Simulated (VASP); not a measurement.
All values below come from optB88-vdW, VASP's PBE PAW potentials (set 64) (plane waves; VASP).

The input files of a VASP run:

**KPOINTS**
```
Automatic mesh
0
gamma
 10 10 10
0 0 0
```

### INCAR
```
SYSTEM = HgSe
PREC = Accurate
ENCUT = 520
EDIFF = 1E-7
NELM = 100
ALGO = Normal
LREAL = .FALSE.
LASPH = .TRUE.
ISMEAR = 1
SIGMA = 0.1
GGA = BO
PARAM1 = 0.1833333333
PARAM2 = 0.22
LUSE_VDW = .TRUE.
AGGAC = 0.0
LMAXMIX = 6
LWAVE = .FALSE.
LCHARG = .FALSE.
ISIF = 2
```

File POSCAR:
```
HgSe
1
    0.0000000000     3.0640946401     3.0640946401
    3.0640946401     0.0000000000     3.0640946401
    3.0640946401     3.0640946401     0.0000000000
Hg Se
1 1
Direct
  0.0000000000   0.0000000000   0.0000000000
  0.2500000000   0.2500000000   0.2500000000
```

POTCAR, in this order: Hg Se (PBE.64 set). Program: vasp_std.

Unless said otherwise, spin-orbit coupling is left out, though it shifts the bands of the heavy elements here.

Problem. Predict the energy per atom (σ→0), pressure, band gap (on the k-mesh).

Solution. 
```
Item                                                        Result
------------------------  ----------------------------------------
energy per atom (σ→0)                                0.200 eV/atom
band gap (on the k-mesh)  none (metal, semimetal or under 0.01 eV)
pressure                                                  3.24 GPa
```

OSZICAR:
```
...
DAV:   7     0.398690653895E+00    0.93162E-02   -0.13647E-01  1292   0.304E+00    0.268E+00
DAV:   8     0.399615347601E+00    0.92469E-03   -0.15932E-02  1277   0.185E+00    0.210E-01
DAV:   9     0.399834346090E+00    0.21900E-03   -0.22569E-03  1387   0.760E-01    0.860E-02
DAV:  10     0.399844336127E+00    0.99900E-05   -0.20151E-04  1297   0.214E-01    0.313E-02
DAV:  11     0.399835076804E+00   -0.92593E-05   -0.33316E-05  1317   0.672E-02    0.919E-03
DAV:  12     0.399836326985E+00    0.12502E-05   -0.93748E-06  1386   0.452E-02    0.357E-03
DAV:  13     0.399836334724E+00    0.77398E-08   -0.73220E-07  1297   0.969E-03
   1 F= 0.39983633E+00 E0= 0.39976809E+00  d E =0.204744E-03
```

The compound is HgSe in the zinc blende structure. This cell is one point of a volume scan, at 0.94 of the reference volume.
